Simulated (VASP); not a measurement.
Output of a VASP run:

**OUTCAR**
```
 ion  position               nearest neighbor table
   1  0.250  0.250  0.250-   3 2.74   3 2.74   3 2.74   3 2.74   2 3.16   2 3.16   2 3.16   2 3.16
                             2 3.16   2 3.16
   2  0.750  0.750  0.750-   3 2.74   3 2.74   3 2.74   3 2.74   1 3.16   1 3.16   1 3.16   1 3.16
                             1 3.16   1 3.16
   3  0.000  0.000  0.000-   1 2.74   2 2.74   2 2.74   2 2.74   2 2.74   1 2.74   1 2.74   1 2.74
  LATTYP: Found a face centered cubic cell.
 ALAT       =     6.3267299734
 Subroutine PRICEL returns:
 Original cell was already a primitive cell.
 Subroutine GETGRP returns: Found 48 space group operations
The static configuration has the point symmetry O_h .
The dynamic configuration has the point symmetry O_h .
 Subroutine INISYM returns: Found 48 space group operations
 Subroutine IBZKPT returns following result:
 Found     16 irreducible k-points:

 Following reciprocal coordinates:
            Coordinates               Weight
  0.000000  0.000000  0.000000      1.000000
  0.166667  0.000000  0.000000      8.000000
  0.333333  0.000000  0.000000      8.000000
  0.500000  0.000000  0.000000      4.000000
  0.166667  0.166667  0.000000      6.000000
  0.333333  0.166667  0.000000     24.000000
  0.500000  0.166667  0.000000     24.000000
 -0.333333  0.166667  0.000000     24.000000
 -0.166667  0.166667  0.000000     12.000000
  0.333333  0.333333  0.000000      6.000000
  0.500000  0.333333  0.000000     24.000000
 -0.333333  0.333333  0.000000     12.000000
  0.500000  0.500000  0.000000      3.000000
  0.500000  0.333333  0.166667     24.000000
 -0.333333  0.333333  0.166667     24.000000
 -0.333333  0.500000  0.166667     12.000000
   k-points           NKPTS =     16   k-points in BZ     NKDIM =     16   number of bands    NBANDS=     13
   number of dos      NEDOS =    301   number of ions     NIONS =      3
   total plane-waves  NPLWV =  46656
   dimension x,y,z NGX =    36 NGY =   36 NGZ =   36
   dimension x,y,z NGXF=    72 NGYF=   72 NGZF=   72
   ions per type =               2   1
   PREC   = accura    normal or accurate (medium, high low for compatibility)
   ISTART =      0    job   : 0-new  1-cont  2-samecut
   ICHARG =      2    charge: 1-file 2-atom 10-const
   ISPIN  =      1    spin polarized calculation?
   LNONCOLLINEAR =      F non collinear calculations
   LSORBIT =      F    spin-orbit coupling
   INIWAV =      1    electr: 0-lowe 1-rand  2-diag
   ENCUT  =  520.0 eV  38.22 Ry    6.18 a.u.   8.32  8.32  8.32*2*pi/ulx,y,z
   NELM   =    100;   NELMIN=  2; NELMDL= -5     # of ELM steps
   EDIFF  = 0.1E-06   stopping-criterion for ELM
   LREAL  =      F    real-space projection
   NLSPLINE    = F    spline interpolate recip. space projectors
   LMAXMIX     =    4 max onsite mixed and CHGCAR
   VOSKOWN=      0    Vosko Wilk Nusair interpolation
   EDIFFG = 0.1E-05   stopping-criterion for IOM
   NSW    =      0    number of steps for IOM
   NBLOCK =      1;   KBLOCK =      1    inner block; outer block
   IBRION =     -1    ionic relax: 0-MD 1-quasi-New 2-CG
   NFREE  =      0    steps in history (QN), initial steepest desc. (CG)
   ISIF   =      2    stress and relaxation
   ISYM   =      2    0-nonsym 1-usesym 2-fastsym
   TEIN   =    0.0    initial temperature
   TEBEG  =    0.0;   TEEND  =   0.0 temperature during run
   SMASS  =  -3.00    Nose mass-parameter (am)
   PSTRESS=    0.0 pullay stress
   NELECT =      18.0000    total number of electrons
   EFERMI =   0.00;   METHOD = LEGACY
   ISMEAR =     0;   SIGMA  =   0.05  broadening in eV -4-tet -1-fermi 0-gaus
   IALGO  =     38    algorithm
   LDIAG  =      T    sub-space diagonalisation (order eigenvalues)
   IMIX   =      4    mixing-type and parameters
     AMIX     =   0.40;   BMIX     =  1.00
     AMIX_MAG =   1.60;   BMIX_MAG =  1.00
     AMIN     =   0.10
   GGA     = RE    functional components
   VOSKOWN =     0    Vosko Wilk Nusair interpolation
   LHFCALC =     F    Hartree Fock is set to
   LHFONE  =     F    Hartree Fock one center treatment
   AEXX    =    0.0000 exact exchange contribution
...
```

**OSZICAR**
```
       N       E                     dE             d eps       ncg     rms          rms(c)
DAV:   1     0.808077847397E+02    0.80808E+02   -0.90384E+03   441   0.228E+03
DAV:   2     0.180108171637E+01   -0.79007E+02   -0.76765E+02   441   0.446E+02
DAV:   3    -0.788371619476E+01   -0.96848E+01   -0.96301E+01   501   0.992E+01
DAV:   4    -0.814373290590E+01   -0.26002E+00   -0.25994E+00   491   0.176E+01
DAV:   5    -0.814957035556E+01   -0.58374E-02   -0.58374E-02   517   0.277E+00    0.339E+00
DAV:   6    -0.776623486953E+01    0.38334E+00   -0.53544E-01   511   0.426E+00    0.182E+00
DAV:   7    -0.768761451975E+01    0.78620E-01   -0.29654E-01   521   0.388E+00    0.553E-01
DAV:   8    -0.769027154314E+01   -0.26570E-02   -0.18660E-02   501   0.235E+00    0.134E-01
DAV:   9    -0.769038552641E+01   -0.11398E-03   -0.13890E-03   521   0.682E-01    0.314E-02
DAV:  10    -0.769042464612E+01   -0.39120E-04   -0.12116E-04   446   0.110E-01    0.127E-02
DAV:  11    -0.769043502277E+01   -0.10377E-04   -0.29214E-05   481   0.681E-02    0.465E-03
DAV:  12    -0.769043533054E+01   -0.30777E-06   -0.41480E-06   521   0.229E-02    0.143E-03
DAV:  13    -0.769043511043E+01    0.22010E-06   -0.39075E-07   458   0.452E-03    0.554E-04
DAV:  14    -0.769043502816E+01    0.82275E-07   -0.20919E-08   273   0.182E-03
   1 F= -.76904350E+01 E0= -.76903643E+01  d E =-.141464E-03
```

**OUTCAR**
```
------------------------ aborting loop because EDIFF is reached ----------------------------------------
  FORCE on cell =-STRESS in cart. coord.  units (eV):
  Direction    XX          YY          ZZ          XY          YZ          ZX
  --------------------------------------------------------------------------------------
  Total        1.3597965      1.3597965      1.3597965     -0.0000000      0.0000000     -0.0000000
  in kB       34.4117364     34.4117364     34.4117364     -0.0000000      0.0000000     -0.0000000
  external PRESSURE =      34.4117364 kB  Pullay stress =       0.0000000 kB
  volume of cell :       63.31
      direct lattice vectors                 reciprocal lattice vectors
     0.000000000  3.163364987  3.163364987    -0.158059535  0.158059535  0.158059535
     3.163364987  0.000000000  3.163364987     0.158059535 -0.158059535  0.158059535
     3.163364987  3.163364987  0.000000000     0.158059535  0.158059535 -0.158059535
  FREE ENERGIE OF THE ION-ELECTRON SYSTEM (eV)
  ---------------------------------------------------
  free  energy   TOTEN  =        -7.6904350282 eV

  energy  without entropy=       -7.6902935643  energy(sigma->0) =       -7.69036430
```
(Selected blocks of OUTCAR.)

POSCAR:
```
Mg2Ge
1
    0.0000000000     3.1633649867     3.1633649867
    3.1633649867     0.0000000000     3.1633649867
    3.1633649867     3.1633649867     0.0000000000
Mg Ge
2 1
Direct
  0.2500000000   0.2500000000   0.2500000000
  0.7500000000   0.7500000000   0.7500000000
  1.0000000000   0.0000000000   0.0000000000
```

Question: Write an INCAR and KPOINTS that could have produced this output.

Answer: One answer among several that fit: the input of the run itself, revPBE GGA, plane waves, VASP's PBE PAW potentials (set 64).

### KPOINTS
```
Automatic
0
gamma
6 6 6
```

**INCAR**
```
! general
SYSTEM =Mg2Ge
PREC   =Accurate
ENCUT  =520
LREAL  =.False.
LASPH  =.True.

! electronic loop
EDIFF  =1E-7
NELM   =100
ALGO   =Normal
LMAXMIX=4

! smearing
ISMEAR =0
SIGMA  =0.05

! functional
GGA    =RE

! ions
ISIF   =2

! output
LWAVE  =.False.
LCHARG =.False.
```

POTCAR, in this order: Mg Ge_d (PBE.64 set). Program: vasp_std.

The compound is Mg2Ge in the antifluorite structure. This cell is one point of a volume scan, at 0.94 of the reference volume.
